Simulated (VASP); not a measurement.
VASP runs on Ba₄Sb₂O (space group I4/mmm) share one base input (PBEsol GGA, plane waves, VASP's PBE PAW potentials (set 64)) and change the settings named in each case.

### INCAR
```
ALGO = Normal
EDIFF = 1E-6
ENCUT = 400
GGA = PS
ISIF = 2
ISMEAR = 0
LASPH = .TRUE.
LCHARG = .FALSE.
LMAXMIX = 4
LREAL = .FALSE.
LWAVE = .FALSE.
NELM = 100
PREC = Accurate
SIGMA = 0.01
SYSTEM = Ba4Sb2O
```

KPOINTS:
```
Automatic mesh
0
Gamma
3 3 3
0 0 0
```

File POSCAR:
```
Ba4Sb2O
1
   -2.6566550000     2.6566550000     9.2012150000
    2.6566550000    -2.6566550000     9.2012150000
    2.6566550000     2.6566550000    -9.2012150000
Ba Sb O
4 2 1
Direct
  0.6706600000   0.6706600000   0.0000000000
  0.3293400000   0.3293400000   0.0000000000
  0.5000000000   0.0000000000   0.5000000000
  0.0000000000   0.5000000000   0.5000000000
  0.8625000000   0.8625000000   0.0000000000
  0.1375000000   0.1375000000   0.0000000000
  0.5000000000   0.5000000000   0.0000000000
```

POTCAR, in this order: Ba_sv Sb O (PBE.64 set). Program: vasp_std.

```csv
change,E(σ→0) (eV/atom),pressure (GPa)
base run,-4.7740,-1.80
"GGA removed, POTCAR Ba_sv Sb O (LDA.64 set)",-4.9958,-2.98
"GGA_COMPAT = .FALSE., LNONCOLLINEAR = .TRUE., LSORBIT = .TRUE., MAGMOM = 0.0 0.0 0.0 0.0 0.0 0.0 0.0 0.0 0.0 0.0 0.0 0.0 0.0 0.0 0.0 0.0 0.0 0.0 0.0 0.0 0.0, program vasp_ncl",-4.9052,-1.82
KPOINTS 2×2×2 Γ-centred mesh,-4.7102,-1.46
```
 Energies of different potentials or functionals have different zeros.   At this cut-off the pressure may carry a Pulay error. The 2×2×2 and 3×3×3 meshes still differ clearly in energy and pressure, so the base run's values aren't shown to be converged with the k-mesh.

The structure comes from a computed database's Ba4Sb2O entry; how it stands against other phases isn't given here. The cell was not relaxed at this level.
